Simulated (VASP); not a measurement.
Computed with PBEsol GGA, VASP's PBE PAW potentials (set 64) (plane waves; VASP).

VASP ran on this input.

POSCAR:
```
Cs
1
   -0.0000000000     3.7985378216     3.7985378216
    3.7985378216     0.0000000000     3.7985378216
    3.7985378216     3.7985378216     0.0000000000
Cs
1
Direct
  0.0000000000   0.0000000000   0.0000000000
```

### INCAR
```
SYSTEM=Cs
PREC=Accurate; ENCUT=400; LREAL=F
LASPH=T; ICHARG=11
EDIFF=1E-7; NELM=100; ALGO=Normal
LMAXMIX=4
ISMEAR=0; SIGMA=0.05
GGA=PS
LWAVE=F; LCHARG=F; LORBIT=11
```

KPOINTS:
```
k-points along high-symmetry lines
15
Line-mode
Reciprocal
  0.000000   0.000000   0.000000 ! GAMMA
  0.500000   0.000000   0.500000 ! X

  0.500000   0.000000   0.500000 ! X
  0.625000   0.250000   0.625000 ! U

  0.375000   0.375000   0.750000 ! K
  0.000000   0.000000   0.000000 ! GAMMA

  0.000000   0.000000   0.000000 ! GAMMA
  0.500000   0.500000   0.500000 ! L

  0.500000   0.500000   0.500000 ! L
  0.500000   0.250000   0.750000 ! W

  0.500000   0.250000   0.750000 ! W
  0.500000   0.000000   0.500000 ! X
```

POTCAR, in this order: Cs_sv (PBE.64 set). Program: vasp_std. Read from the step before: CHGCAR.

The run wrote:

File OSZICAR:
```
       N       E                     dE             d eps       ncg     rms          rms(c)
DAV:   1     0.504764459284E+02    0.50476E+02   -0.26382E+03  1440   0.641E+02
DAV:   2     0.267069184342E+01   -0.47806E+02   -0.46417E+02  1936   0.116E+02
DAV:   3    -0.115472754938E+01   -0.38254E+01   -0.38251E+01  1520   0.410E+01
DAV:   4    -0.119558143607E+01   -0.40854E-01   -0.40854E-01  2440   0.503E+00
DAV:   5    -0.119565050315E+01   -0.69067E-04   -0.69067E-04  1880   0.132E-01
DAV:   6    -0.119565076313E+01   -0.25998E-06   -0.25985E-06  2440   0.508E-03
DAV:   7    -0.119565076325E+01   -0.11846E-09   -0.19807E-09  1976   0.123E-04
   1 F= -.11956508E+01 E0= -.11949939E+01  d E =-.131379E-02
```

**OUTCAR**
```
 val. band max:        0.6095473448   @ k =   0.4286   0.0000   0.4286

 cond. band min:       0.6908190043   @ k =   0.5000   0.4107   0.5893



 k-point     1 :       0.0000    0.0000    0.0000
  band No.  band energies     occupation
      1     -23.3201      2.00000
      2     -10.0343      2.00000
      3     -10.0343      2.00000
      4     -10.0343      2.00000
      5      -1.2421      2.00000
      6       2.9747      0.00000
      7       2.9747      0.00000
      8       2.9747      0.00000

 k-point     2 :       0.0357    0.0000    0.0357
  band No.  band energies     occupation
      1     -23.3199      2.00000
      2     -10.0364      2.00000
      3     -10.0351      2.00000
      4     -10.0351      2.00000
      5      -1.2232      2.00000
      6       2.9374      0.00000
      7       2.9834      0.00000
      8       2.9834      0.00000

 k-point     3 :       0.0714    0.0000    0.0714
  band No.  band energies     occupation
      1     -23.3196      2.00000
      2     -10.0425      2.00000
      3     -10.0373      2.00000
      4     -10.0373      2.00000
      5      -1.1669      2.00000
      6       2.8358      0.00000
      7       3.0095      0.00000
      8       3.0095      0.00000

 k-point     4 :       0.1071    0.0000    0.1071
  band No.  band energies     occupation
      1     -23.3190      2.00000
      2     -10.0522      2.00000
      3     -10.0408      2.00000
      4     -10.0408      2.00000
      5      -1.0744      2.00000
      6       2.6922      0.00000
      7       3.0536      0.00000
      8       3.0536      0.00000

 k-point     5 :       0.1429    0.0000    0.1429
  band No.  band energies     occupation
      1     -23.3182      2.00000
      2     -10.0649      2.00000
      3     -10.0455      2.00000
      4     -10.0455      2.00000
      5      -0.9478      2.00000
      6       2.5280      0.00000
      7       3.1161      0.00000
      8       3.1161      0.00000
...
```

The density is held fixed in this step, so its total energy and stress have no physical meaning. This crystal is a metal, with an odd number of electrons per cell: the "val. band max" and "cond. band min" are only the nearest filled and empty levels at the sampled k-points, and the space between them is no band gap. Unless said otherwise, spin-orbit coupling is left out, though it shifts the bands of the heavy elements here.

The structure was generated: Cs was put into the fcc type (Fm-3m), which need not be its known phase. It was relaxed first.
